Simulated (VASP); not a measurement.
# YN (Cm) in VASP: single point with PBE

Aim: the single point of YN with PBE.

All numbers are computed with VASP 6.6.1; they aren't measurements. Logs are shortened: lines on timing, memory, paths and dates and some standing lists are left out, and cuts for length are marked.

## 1. The cell of the first run

It takes space group Cm (No. 8, monoclinic). Conventional cell: a = 5.074 Å, b = 5.077 Å, c = 5.603 Å, α = 90.00°, β = 90.00°, γ = 90.00°. Within 3.7 Å of Y (site symmetry m) lie 8 Y at 2.64 to 3.66 Å and 8 N at 2.64 to 3.66 Å. Y (site symmetry m) has 5 N at 2.54 to 2.64 Å and 1 Y at 2.64 Å within 3.3 Å. N (site symmetry m) has 8 Y at 2.64 to 3.66 Å and 8 N at 2.64 to 3.66 Å within 3.7 Å. Within 3.3 Å of N (site symmetry m) lie 5 Y at 2.54 to 2.64 Å and 1 N at 2.64 Å.

The cell was generated, and may not be a known phase.

## 2. Single point, PBE

The input, INCAR:

```
SYSTEM = YN
  PREC = Accurate
  ENCUT = 600
  EDIFF = 1E-6
  ISMEAR = 0
  SIGMA = 0.1
  LREAL = .FALSE.
  LASPH = .TRUE.
  NELM = 120
  ALGO = Normal
  ISIF = 2
  LWAVE = .FALSE.
  LCHARG = .TRUE.
  GGA = PE
  LELF = .TRUE.
  LVHAR = .TRUE.
  NBANDS = 24
  GGA_COMPAT = .FALSE.
```

The input, KPOINTS:

```
Automatic mesh
0
G
  6 6 4
  0 0 0
```

The input, POSCAR:

```
YN
1.0
    2.5369588900     -2.5385836600      0.0000000000
    2.5369588900      2.5385836600      0.0000000000
    0.0000000000      0.0000000000      5.6028338800
Y N
2 2
Direct
    0.7500000000      0.7500000000      0.4123970000
    0.0000000000      0.0000000000      0.0000000000
    0.2500000000      0.2500000000      0.5876030000
    0.5000000000      0.5000000000      0.0000000000
```

Potentials or basis: VASP PAW PBE potentials, release 64 (Y_sv, N).

The run is started by

```bash
$ cat potpaw_PBE.64/Y_sv/POTCAR potpaw_PBE.64/N/POTCAR > POTCAR
$ mpirun -np 1 vasp_std > vasp.out
```

OUTCAR:

```text
SYSTEM = YN
   PREC = Accurate
   ENCUT = 600
   EDIFF = 1E-6
   ISMEAR = 0
   LREAL = .FALSE.
   LASPH = .TRUE.
   NELM = 120
   ISIF = 2
   GGA = PE

 ion  position               nearest neighbor table
   1  0.750  0.750  0.412-   2 2.64   4 2.64   3 2.72   3 2.72   3 2.72   3 2.72   2 3.53   2 3.66
                             2 3.66   2 4.35   2 4.35
   2  0.000  0.000  0.000-   4 2.54   4 2.54   4 2.54   4 2.54   1 2.64   3 2.64   1 3.53   1 3.66
                             1 3.66   1 4.35   1 4.35
   3  0.250  0.250  0.588-   2 2.64   1 2.72   1 2.72   1 2.72   1 2.72
   4  0.500  0.500  0.000-   2 2.54   2 2.54   2 2.54   2 2.54   1 2.64

  LATTYP: Found a base centered orthorhombic cell.
 ALAT       =     5.0739177800
 B/A-ratio  =     1.0006404400
 C/A-ratio  =     1.1042421503

  Lattice vectors:

 A1 = (   2.5369588900,  -2.5385836600,   0.0000000000)
 A2 = (   2.5369588900,   2.5385836600,   0.0000000000)
 A3 = (   0.0000000000,   0.0000000000,   5.6028338800)

Analysis of symmetry for initial positions (statically):
=====================================================================
 Subroutine PRICEL returns:
 Original cell was already a primitive cell.

 Routine SETGRP: Setting up the symmetry group for a
 base centered orthorhombic supercell.

 Subroutine GETGRP returns: Found  2 space group operations
 (whereof  2 operations were pure point group operations)
 out of a pool of  8 trial point group operations.

The static configuration has the point symmetry C_1h.

Analysis of symmetry for dynamics (positions and initial velocities):
=====================================================================
 Subroutine PRICEL returns:
 Original cell was already a primitive cell.

 Routine SETGRP: Setting up the symmetry group for a
 base centered orthorhombic supercell.

 Subroutine GETGRP returns: Found  2 space group operations
 (whereof  2 operations were pure point group operations)
 out of a pool of  8 trial point group operations.

The dynamic configuration has the point symmetry C_1h.

 Subroutine INISYM returns: Found  2 space group operations
 (whereof  2 operations are pure point group operations),
 and found     1 'primitive' translations

----------------------------------------------------------------------------------------

                                     Primitive cell

  volume of cell :      72.1677

[... 91 lines left out ...]
   NELM   =    120;   NELMIN=  2; NELMDL= -5     # of ELM steps
   EDIFF  = 0.1E-05   stopping-criterion for ELM
   LREAL  =      F    real-space projection
   EDIFFG = 0.1E-04   stopping-criterion for IOM
   NSW    =      0    number of steps for IOM
   IBRION =     -1    ionic relax: 0-MD 1-quasi-New 2-CG
   NFREE  =      0    steps in history (QN), initial steepest desc. (CG)
   ISIF   =      2    stress and relaxation
   ISYM   =      2    0-nonsym 1-usesym 2-fastsym
   POTIM  = 0.5000    time-step for ionic-motion
   TEBEG  =    0.0;   TEEND  =   0.0 temperature during run
   PSTRESS=    0.0 pullay stress
   NELECT =      32.0000    total number of electrons
   NUPDOWN=      -1.0000    fix difference up-down
   EMIN   =  10.00;   EMAX   =-10.00  energy-range for DOS
   EFERMI =   0.00;   METHOD = LEGACY
   ISMEAR =     0;   SIGMA  =   0.10  broadening in eV -4-tet -1-fermi 0-gaus
   EFERMI_NEDOS =   21; number of points for ismear=-14 and -15
   IALGO  =     38    algorithm
   IMIX   =      4    mixing-type and parameters
     AMIX     =   0.40;   BMIX     =  1.00
     AMIX_MAG =   1.60;   BMIX_MAG =  1.00
  volume/ion in A,a.u.               =      18.04       121.75
  Fermi-wavevector in a.u.,A,eV,Ry     =   1.248372  2.359081 21.203756  1.558432
  Thomas-Fermi vector in A             =   2.382461
   LORBIT       =      0    0 simple, 1 ext, 2 COOP (PROOUT), +10 PAW based schemes
   GGA     = PE    functional components
   LHFCALC =     F    Hartree Fock is set to
   AEXX    =    0.0000 exact exchange contribution
   IVDW    =     0    specifies the selected vdW correction
   LEPSILON=     F    determine dielectric tensor
   LRPA    =     F    only Hartree local field effects (RPA)
 non-spin polarized calculation
 Gauss-broadening in eV      SIGMA  =   0.10
  energy-cutoff  :      600.00
  volume of cell :       72.17
 maximum number of plane-waves:      2428
 NGX is ok and might be reduce to    30
   NGX = 15   NGY = 15   NGZ = 23

 number of electron      31.9999999 magnetization

 Free energy of the ion-electron system (eV)
  ---------------------------------------------------
  ext. energy  EPLUGINS =         0.00000000
  ---------------------------------------------------
  free energy    TOTEN  =       -30.49034751 eV

  energy without entropy =      -30.48966905  energy(sigma->0) =      -30.49000828

 E-fermi :   3.5149     XC(G=0): -10.2840

 val. band max:        3.4596395775   @ k =   0.0000   0.0000   0.0000
 cond. band min:       3.6047939215   @ k =   0.0000   0.0000   0.0000
 fundamental gap:      0.1451543441
 Fermi energy:         3.5149320523

 k-point     1 :       0.0000    0.0000    0.0000
  band No.  band energies     occupation
      1     -39.4881      2.00000
      2     -38.9941      2.00000
      3     -20.4406      2.00000
      4     -19.1605      2.00000
      5     -19.1340      2.00000
      6     -18.8749      2.00000
[... 637 lines left out ...]
     23       8.6649      0.00000
     24       9.0947      0.00000

 [... further k-points ...]

------------------------ aborting loop because EDIFF is reached ----------------------------------------

  FORCE on cell =-STRESS in cart. coord.  units (eV):
  Direction    XX          YY          ZZ          XY          YZ          ZX
  --------------------------------------------------------------------------------------
  -------------------------------------------------------------------------------------
  Total       -9.3899885    -11.6964311      1.1786258      0.0000000      0.0000000     -2.7417379
  in kB     -208.4649237   -259.6697137     26.1663935      0.0000000      0.0000000    -60.8686779
  external PRESSURE =    -147.3227480 kB  Pullay stress =       0.0000000 kB

 VOLUME and BASIS-vectors are now :
 -----------------------------------------------------------------------------
  energy-cutoff  :      600.00
  volume of cell :       72.17
      direct lattice vectors                 reciprocal lattice vectors
     2.536958890 -2.538583660  0.000000000     0.197086363 -0.196960222  0.000000000
     2.536958890  2.538583660  0.000000000     0.197086363  0.196960222  0.000000000
     0.000000000  0.000000000  5.602833880     0.000000000  0.000000000  0.178481108

 POSITION                                       TOTAL-FORCE (eV/Angst)
 -----------------------------------------------------------------------------------
      3.80544      0.00000      2.31059        -2.923516      0.000000      4.763059
      0.00000      0.00000      0.00000         2.910567      0.000000     -5.333115
      1.26848      0.00000      3.29224        -1.531330      0.000000     -2.049663
      2.53696      0.00000      0.00000         1.544280      0.000000      2.619720
 -----------------------------------------------------------------------------------
    total drift:                                0.000195      0.000000      0.000199

  FREE ENERGIE OF THE ION-ELECTRON SYSTEM (eV)
  ---------------------------------------------------
  free  energy   TOTEN  =       -30.4903475110 eV

  energy  without entropy=      -30.4896690537  energy(sigma->0) =      -30.49000828
```

Run time: 1.7 min. Hardware: 1 thread of Intel Xeon Platinum 8259CL at 2.50GHz (Skylake/Cascade Lake), shared host; peak memory 0.26 GiB.

What came out:

| Quantity | Value |
| --- | --- |
| Free energy | -30.4903 eV |
| Pressure | -14.7 GPa |
| Largest force | 6.076 eV/Å |
| Band gap on the k mesh | 0.15 eV |

Forces in eV/Å, atoms in the order of the input:
```
Y   -2.924  0.000  4.763
Y    2.911  0.000 -5.333
N   -1.531  0.000 -2.050
N    1.544  0.000  2.620
```

Stress tensor (GPa, compression positive):
```
-20.85   0.00  -6.09
  0.00 -25.97   0.00
 -6.09   0.00   2.62
```

Levels at points of the mesh, in eV from the valence-band top:
| k point | band 12 | band 13 | band 14 | band 15 | band 16 | band 17 | band 18 | band 19 | band 20 | band 21 |
| --- | --- | --- | --- | --- | --- | --- | --- | --- | --- | --- |
| (0.00, 0.00, 0.00) | -1.33 | -1.13 | -0.79 | -0.63 | 0.00 | 0.15 | 0.49 | 0.66 | 2.84 | 3.22 |
| (0.50, 0.00, 0.00) | -3.11 | -2.76 | -2.40 | -1.18 | -0.24 | 1.24 | 1.86 | 2.01 | 3.10 | 4.01 |
| (0.50, 0.50, 0.00) | -2.32 | -2.07 | -1.97 | -1.80 | -0.58 | 0.79 | 1.17 | 2.74 | 3.52 | 4.65 |
| (0.00, 0.00, 0.50) | -2.04 | -1.05 | -0.95 | -0.80 | -0.52 | 0.15 | 0.59 | 1.40 | 2.42 | 3.39 |
| (0.50, 0.00, 0.50) | -3.51 | -2.61 | -1.60 | -1.35 | -1.13 | 1.17 | 1.65 | 2.31 | 3.69 | 4.08 |
| (0.50, 0.50, 0.50) | -2.51 | -2.23 | -1.58 | -1.34 | -0.86 | 0.48 | 0.68 | 1.97 | 4.67 | 4.90 |

Caveat: the stress differs along the axes, from -26 to 3 GPa; semilocal functionals underestimate gaps, and a narrow one can read as zero; forces of over 1 eV/Å act on the atoms, so gaps and moduli don't describe the material at rest. A k mesh can miss the band edges.
